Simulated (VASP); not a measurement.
An input for the unnamed code (written as the equivalent of a VASP run, and not itself run):

Unnamed-code input:
```yaml
crystal:
  lattice:
    - [1.8872812, -3.2688671, 0.0000000]
    - [1.8872812, 3.2688671, 0.0000000]
    - [0.0000000, 0.0000000, 5.1397456]
  atoms:
    - { symbol: Mn, position: [0.0000000, 0.0000000, 0.5000000], spin: 2.8 }
    - { symbol: Mn, position: [0.0000000, 0.0000000, 0.0000000], spin: 2.8 }
    - { symbol: Sb, position: [0.3333330, 0.6666670, 0.2500000], spin: -0.1 }
    - { symbol: Sb, position: [0.6666670, 0.3333330, 0.7500000], spin: -0.1 }
kpoints:
  mp_grid: { grid: [9, 9, 6] }
hamiltonian:
  xc: pbesol
  pseudopotentials: { kind: paw }
magnetization: { spin_polarized: true }
scf:
  occupations: { method: methfessel_paxton, width: 0.1 }
  max_iter: 100
relax:
  max_steps: 40
  f_tol: 0.02
  cell: { p_target: 30 }
output: { forces: true, stress: true, eigenvalues: true }
```

Q: Translate this input to VASP (INCAR, KPOINTS, POSCAR, choice of POTCAR).

A: Several could match; the one computed here: 
**INCAR**
```
ALGO  =  Normal
EDIFF  =  1E-6
EDIFFG  =  -0.02
ENCUT  =  500
GGA  =  PS
IBRION  =  2
ISIF  =  3
ISMEAR  =  1
ISPIN  =  2
LASPH  =  T
LCHARG  =  F
LMAXMIX  =  4
LORBIT  =  10
LREAL  =  F
LWAVE  =  F
MAGMOM  =  2.8 2.8 -0.1 -0.1
NELM  =  100
NSW  =  40
PREC  =  Accurate
PSTRESS  =  300
SIGMA  =  0.1
SYSTEM  =  MnSb
```

**KPOINTS**
```
K-points
0
gamma
9 9 6
```

### POSCAR
```
MnSb
1
    1.8872812485    -3.2688671154     0.0000000000
    1.8872812485     3.2688671154     0.0000000000
    0.0000000000     0.0000000000     5.1397455636
Mn Sb
2 2
Direct
  0.0000000000   0.0000000000   0.5000000000
  0.0000000000   0.0000000000   0.0000000000
  0.3333330000   0.6666670000   0.2500000000
  0.6666670000   0.3333330000   0.7500000000
```

POTCAR, in this order: Mn_pv Sb (PBE.64 set). Program: vasp_std.

The two are equivalent in intent, not identical: each code has its own PAW files, so the cut-off isn't converted (ENCUT is set for VASP's; basis.ecutwfc is left out, and the unnamed code then takes the one that its files recommend); the unnamed code stops its SCF on the density residual and VASP on the energy change (EDIFF).

The compound is MnSb in the NiAs type structure. This run relaxes it under an external pressure of 30 GPa. Symmetry was kept, so distortions that lower it aren't found.
